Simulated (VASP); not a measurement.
# TlGeH3 (Pm-3m) in VASP: single point with LDA

Aim: the single point of TlGeH3 with LDA.

Everything below comes from runs of VASP 6.6.1. Logs are shortened: lines on timing, memory, paths and dates and some standing lists are left out, and cuts for length are marked.

## (1) The structure

Symmetry: Pm-3m, No. 221, cubic system. The conventional cell has a = 4.410 Å, b = 4.410 Å, c = 4.410 Å, α = 90.00°, β = 90.00°, γ = 90.00°. Tl (site symmetry m-3m) is surrounded by 12 H at 3.12 Å. Around Ge (site symmetry m-3m) lie 6 H at 2.21 Å. H (site symmetry 4/mmm) is surrounded by 2 Ge at 2.21 Å.

The cell was built by a generator and needn't be a form met in nature.

## (2) Single point, LDA

File INCAR:

```
SYSTEM = TlGeH3
  ALGO = Normal
  EDIFF = 1E-6
  ENCUT = 520
  GGA = CA
  ISIF = 2
  ISMEAR = 0
  LASPH = .True.
  LCHARG = .False.
  LREAL = .False.
  LWAVE = .False.
  NBANDS = 23
  NELM = 60
  PREC = Accurate
  SIGMA = 0.1
```

File KPOINTS:

```
k-points
0
Gamma
  4 4 4
  0 0 0
```

File POSCAR:

```
TlGeH3
1.0
    4.4100000000      0.0000000000      0.0000000000
    0.0000000000      4.4100000000      0.0000000000
    0.0000000000      0.0000000000      4.4100000000
Tl Ge H
1 1 3
Direct
    0.0000000000      0.0000000000      0.0000000000
    0.5000000000      0.5000000000      0.5000000000
    0.5000000000      0.5000000000      0.0000000000
    0.5000000000      0.0000000000      0.5000000000
    0.0000000000      0.5000000000      0.5000000000
```

Potentials or basis: VASP PAW LDA potentials, release 64 (Tl_d, Ge_d, H).

Started as:

```bash
cat potpaw_LDA.64/Tl_d/POTCAR potpaw_LDA.64/Ge_d/POTCAR potpaw_LDA.64/H/POTCAR > POTCAR
mpirun -np 1 vasp_std > vasp.out
```

OUTCAR:

```text
SYSTEM = TlGeH3
   EDIFF = 1E-6
   ENCUT = 520
   GGA = CA
   ISIF = 2
   ISMEAR = 0
   LASPH = .True.
   LREAL = .False.
   NELM = 60
   PREC = Accurate

 ion  position               nearest neighbor table
   1  0.000  0.000  0.000-
   2  0.500  0.500  0.500-
   3  0.500  0.500  0.000-
   4  0.500  0.000  0.500-
   5  0.000  0.500  0.500-

  LATTYP: Found a simple cubic cell.
 ALAT       =     4.4100000000

  Lattice vectors:

 A1 = (   4.4100000000,   0.0000000000,   0.0000000000)
 A2 = (   0.0000000000,   4.4100000000,   0.0000000000)
 A3 = (   0.0000000000,   0.0000000000,   4.4100000000)

Analysis of symmetry for initial positions (statically):
=====================================================================
 Subroutine PRICEL returns:
 Original cell was already a primitive cell.

 Routine SETGRP: Setting up the symmetry group for a
 simple cubic supercell.

 Subroutine GETGRP returns: Found 48 space group operations
 (whereof 48 operations were pure point group operations)
 out of a pool of 48 trial point group operations.

The static configuration has the point symmetry O_h .

Analysis of symmetry for dynamics (positions and initial velocities):
=====================================================================
 Subroutine PRICEL returns:
 Original cell was already a primitive cell.

 Routine SETGRP: Setting up the symmetry group for a
 simple cubic supercell.

 Subroutine GETGRP returns: Found 48 space group operations
 (whereof 48 operations were pure point group operations)
 out of a pool of 48 trial point group operations.

The dynamic configuration has the point symmetry O_h .

 Subroutine INISYM returns: Found 48 space group operations
 (whereof 48 operations are pure point group operations),
 and found     1 'primitive' translations

----------------------------------------------------------------------------------------

                                     Primitive cell

  volume of cell :      85.7661

  direct lattice vectors                    reciprocal lattice vectors
     4.410000000  0.000000000  0.000000000     0.226757370  0.000000000  0.000000000
     0.000000000  4.410000000  0.000000000     0.000000000  0.226757370  0.000000000
     0.000000000  0.000000000  4.410000000     0.000000000  0.000000000  0.226757370

  length of vectors
     4.410000000  4.410000000  4.410000000     0.226757370  0.226757370  0.226757370

  position of ions in fractional coordinates (direct lattice)
     0.000000000  0.000000000  0.000000000
     0.500000000  0.500000000  0.500000000
     0.500000000  0.500000000  0.000000000
     0.500000000  0.000000000  0.500000000
     0.000000000  0.500000000  0.500000000

  ion indices of the primitive-cell ions
   primitive index   ion index
                 1           1
                 2           2
                 3           3
                 4           4
                 5           5

----------------------------------------------------------------------------------------

 KPOINTS: k-points

Automatic generation of k-mesh.
 Grid dimensions read from file:
 generate k-points for:    4    4    4

 Generating k-lattice:

  Cartesian coordinates                     Fractional coordinates (reciprocal lattice)
     0.056689342  0.000000000  0.000000000     0.250000000  0.000000000  0.000000000
     0.000000000  0.056689342  0.000000000     0.000000000  0.250000000  0.000000000
     0.000000000  0.000000000  0.056689342     0.000000000  0.000000000  0.250000000

  Length of vectors
     0.056689342  0.056689342  0.056689342

  Shift w.r.t. Gamma in fractional coordinates (k-lattice)
     0.000000000  0.000000000  0.000000000

 Subroutine IBZKPT returns following result:
 ===========================================

 Found     10 irreducible k-points:

 Following reciprocal coordinates:
            Coordinates               Weight
  0.000000  0.000000  0.000000      1.000000
  0.250000  0.000000  0.000000      6.000000
  0.500000  0.000000  0.000000      3.000000
  0.250000  0.250000  0.000000     12.000000
  0.500000  0.250000  0.000000     12.000000
  0.500000  0.500000  0.000000      3.000000
  0.250000  0.250000  0.250000      8.000000
  0.500000  0.250000  0.250000     12.000000
  0.500000  0.500000  0.250000      6.000000
  0.500000  0.500000  0.500000      1.000000
   k-points           NKPTS =     10   k-points in BZ     NKDIM =     10   number of bands    NBANDS=     23
   number of dos      NEDOS =    301   number of ions     NIONS =      5
   total plane-waves  NPLWV =  46656
   dimension x,y,z NGX =    36 NGY =   36 NGZ =   36
   dimension x,y,z NGXF=    72 NGYF=   72 NGZF=   72
   ions per type =               1   1   3
   NGX,Y,Z   is equivalent  to a cutoff of  13.57, 13.57, 13.57 a.u.
   NGXF,Y,Z  is equivalent  to a cutoff of  27.14, 27.14, 27.14 a.u.
 SYSTEM =  TlGeH3
   PREC   = accura    normal or accurate (medium, high low for compatibility)
   ISTART =      0    job   : 0-new  1-cont  2-samecut
   ICHARG =      2    charge: 1-file 2-atom 10-const
   ISPIN  =      1    spin polarized calculation?
   LNONCOLLINEAR =      F non collinear calculations
   LSORBIT =      F    spin-orbit coupling
   LASPH  =      T    aspherical Exc in radial PAW
   ENCUT  =  520.0 eV  38.22 Ry    6.18 a.u.   8.20  8.20  8.20*2*pi/ulx,y,z
   NELM   =     60;   NELMIN=  2; NELMDL= -5     # of ELM steps
   EDIFF  = 0.1E-05   stopping-criterion for ELM
   LREAL  =      F    real-space projection
   EDIFFG = 0.1E-04   stopping-criterion for IOM
   NSW    =      0    number of steps for IOM
   IBRION =     -1    ionic relax: 0-MD 1-quasi-New 2-CG
   NFREE  =      0    steps in history (QN), initial steepest desc. (CG)
   ISIF   =      2    stress and relaxation
   ISYM   =      2    0-nonsym 1-usesym 2-fastsym
   POTIM  = 0.5000    time-step for ionic-motion
   TEBEG  =    0.0;   TEEND  =   0.0 temperature during run
   PSTRESS=    0.0 pullay stress
   NELECT =      30.0000    total number of electrons
   NUPDOWN=      -1.0000    fix difference up-down
   EMIN   =  10.00;   EMAX   =-10.00  energy-range for DOS
   EFERMI =   0.00;   METHOD = LEGACY
   ISMEAR =     0;   SIGMA  =   0.10  broadening in eV -4-tet -1-fermi 0-gaus
   EFERMI_NEDOS =   21; number of points for ismear=-14 and -15
   IALGO  =     38    algorithm
   IMIX   =      4    mixing-type and parameters
     AMIX     =   0.40;   BMIX     =  1.00
     AMIX_MAG =   1.60;   BMIX_MAG =  1.00
  volume/ion in A,a.u.               =      17.15       115.76
  Fermi-wavevector in a.u.,A,eV,Ry     =   1.153480  2.179761 18.102764  1.330516
  Thomas-Fermi vector in A             =   2.290123
   LORBIT       =      0    0 simple, 1 ext, 2 COOP (PROOUT), +10 PAW based schemes
   GGA     = CA    functional components
   LHFCALC =     F    Hartree Fock is set to
   AEXX    =    0.0000 exact exchange contribution
   IVDW    =     0    specifies the selected vdW correction
   LEPSILON=     F    determine dielectric tensor
   LRPA    =     F    only Hartree local field effects (RPA)
 non-spin polarized calculation
 Gauss-broadening in eV      SIGMA  =   0.10
  energy-cutoff  :      520.00
  volume of cell :       85.77
 maximum number of plane-waves:      2325
 NGX is ok and might be reduce to    36
   NGX = 17   NGY = 17   NGZ = 17

 number of electron      30.0000008 magnetization

 Free energy of the ion-electron system (eV)
  ---------------------------------------------------
  ext. energy  EPLUGINS =         0.00000000
  ---------------------------------------------------
  free energy    TOTEN  =       -15.56503550 eV

  energy without entropy =      -15.55482924  energy(sigma->0) =      -15.55993237

 E-fermi :   2.3838     XC(G=0):  -9.0659

 val. band max:        2.0939043437   @ k =   0.5000   0.5000   0.0000
 cond. band min:       2.4168425304   @ k =   0.2500   0.0000   0.0000
 fundamental gap:      0.3229381867
 Fermi energy:         2.3837525753

 k-point     1 :       0.0000    0.0000    0.0000
  band No.  band energies     occupation
      1     -22.5774      2.00000
      2     -22.5774      2.00000
      3     -22.5746      2.00000
      4     -22.5746      2.00000
      5     -22.5746      2.00000
      6      -9.1936      2.00000
[... 15 lines left out ...]
     22      11.5857      0.00000
     23      11.5857      0.00000

 k-point     2 :       0.2500    0.0000    0.0000
  band No.  band energies     occupation
      1     -22.5774      2.00000
      2     -22.5758      2.00000
      3     -22.5748      2.00000
      4     -22.5748      2.00000
      5     -22.5746      2.00000
      6      -9.1895      2.00000
[... 15 lines left out ...]
     22       9.7482      0.00000
     23      11.7154      0.00000

 k-point     3 :       0.5000    0.0000    0.0000
  band No.  band energies     occupation
      1     -22.5773      2.00000
      2     -22.5750      2.00000
      3     -22.5750      2.00000
      4     -22.5745      2.00000
      5     -22.5743      2.00000
      6      -9.1853      2.00000
[... 15 lines left out ...]
     22       8.9713      0.00000
     23      12.8329      0.00000
[... 131 lines left out ...]
 k-point     9 :       0.5000    0.5000    0.2500
  band No.  band energies     occupation
      1     -22.5754      2.00000
      2     -22.5752      2.00000
      3     -22.5752      2.00000
      4     -22.5742      2.00000
      5     -22.5727      2.00000
      6      -9.1999      2.00000
[... 15 lines left out ...]
     22      11.8332      0.00000
     23      11.8332      0.00000

 k-point    10 :       0.5000    0.5000    0.5000
  band No.  band energies     occupation
      1     -22.5754      2.00000
      2     -22.5754      2.00000
      3     -22.5754      2.00000
      4     -22.5726      2.00000
      5     -22.5726      2.00000
      6      -9.1864      2.00000
[... 15 lines left out ...]
     22      15.2151      0.00000
     23      15.2151      0.00000

------------------------ aborting loop because EDIFF is reached ----------------------------------------

  FORCE on cell =-STRESS in cart. coord.  units (eV):
  Direction    XX          YY          ZZ          XY          YZ          ZX
  --------------------------------------------------------------------------------------
  -------------------------------------------------------------------------------------
  Total       -4.4865882     -4.4865882     -4.4865882      0.0000000     -0.0000000      0.0000000
  in kB      -83.8129301    -83.8129301    -83.8129301      0.0000000     -0.0000000      0.0000000
  external PRESSURE =     -83.8129301 kB  Pullay stress =       0.0000000 kB

 VOLUME and BASIS-vectors are now :
 -----------------------------------------------------------------------------
  energy-cutoff  :      520.00
  volume of cell :       85.77
      direct lattice vectors                 reciprocal lattice vectors
     4.410000000  0.000000000  0.000000000     0.226757370  0.000000000  0.000000000
     0.000000000  4.410000000  0.000000000     0.000000000  0.226757370  0.000000000
     0.000000000  0.000000000  4.410000000     0.000000000  0.000000000  0.226757370

 POSITION                                       TOTAL-FORCE (eV/Angst)
 -----------------------------------------------------------------------------------
      0.00000      0.00000      0.00000         0.000000      0.000000      0.000000
      2.20500      2.20500      2.20500         0.000000      0.000000      0.000000
      2.20500      2.20500      0.00000         0.000000      0.000000      0.000000
      2.20500      0.00000      2.20500         0.000000      0.000000      0.000000
      0.00000      2.20500      2.20500         0.000000      0.000000      0.000000
 -----------------------------------------------------------------------------------
    total drift:                                0.000000      0.000000      0.000000

  FREE ENERGIE OF THE ION-ELECTRON SYSTEM (eV)
  ---------------------------------------------------
  free  energy   TOTEN  =       -15.5650355014 eV

  energy  without entropy=      -15.5548292396  energy(sigma->0) =      -15.55993237
```

Wall time 9.8 s (1 thread of AMD EPYC 9R45 (Zen 5), shared host); peak memory 0.15 GiB.

What came out:

```yaml
Free_energy: -15.5650 eV
Pressure: -8.4 GPa
Band_gap_on_the_k_mesh: none (metal or under the smearing width)
```

Spin-orbit coupling is left out, which matters for the levels of Tl.
